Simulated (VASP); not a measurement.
OSZICAR of a VASP run on As (a7):

File OSZICAR:
```
       N       E                     dE             d eps       ncg     rms          rms(c)
DAV:   1     0.298799949995E+02    0.29880E+02   -0.34241E+03 12096   0.753E+02
DAV:   2    -0.737926228038E+01   -0.37259E+02   -0.35730E+02 17074   0.136E+02
DAV:   3    -0.933894381640E+01   -0.19597E+01   -0.19457E+01 14406   0.319E+01
DAV:   4    -0.935207498490E+01   -0.13131E-01   -0.13124E-01 14064   0.297E+00
DAV:   5    -0.935213074795E+01   -0.55763E-04   -0.55760E-04 13694   0.199E-01    0.341E+00
DAV:   6    -0.933881184978E+01    0.13319E-01   -0.66994E-03 13396   0.644E-01    0.206E+00
DAV:   7    -0.933262514820E+01    0.61867E-02   -0.14823E-02 12708   0.976E-01    0.101E-01
DAV:   8    -0.933273454587E+01   -0.10940E-03   -0.46111E-04 12892   0.163E-01    0.749E-02
DAV:   9    -0.933279392187E+01   -0.59376E-04   -0.80049E-05 13434   0.656E-02    0.219E-02
DAV:  10    -0.933281313598E+01   -0.19214E-04   -0.17089E-05 12770   0.347E-02    0.962E-03
DAV:  11    -0.933281358463E+01   -0.44865E-06   -0.16488E-06 13414   0.105E-02
   1 F= -.93328136E+01 E0= -.93328953E+01  d E =0.245128E-03  mag=    -0.0000    -0.0000    -0.0000
```

**Question.** Which electronic solver shows in the log?

**Answer.** It is blocked Davidson (ALGO = Normal, or the opening steps of other solvers). The INCAR had ALGO = Normal.

**Question.** How was spin treated?

**Answer.** With non-collinear spinors: mag has three components.

**Question.** Can the final energy be trusted as converged?

**Answer.** The calculation finished and met its thresholds. It stopped with EDIFF = 1E-6, NELM = 100 (PBE GGA with spin-orbit coupling, plane waves, VASP's PBE PAW potentials (set 64)).

The crystal is As in a distorted a7 structure: the cell is strained and the atoms are shifted off their ideal sites, which lowers the symmetry to C2/m and leaves forces of about 0.4 eV/Å. The cell was not relaxed at this level. The run is one of a series of settings (GGA_COMPAT = .FALSE., LSORBIT = .TRUE., MAGMOM = 0 0 0 0 0 0, program vasp_ncl against the base run), some of them coarse on purpose.
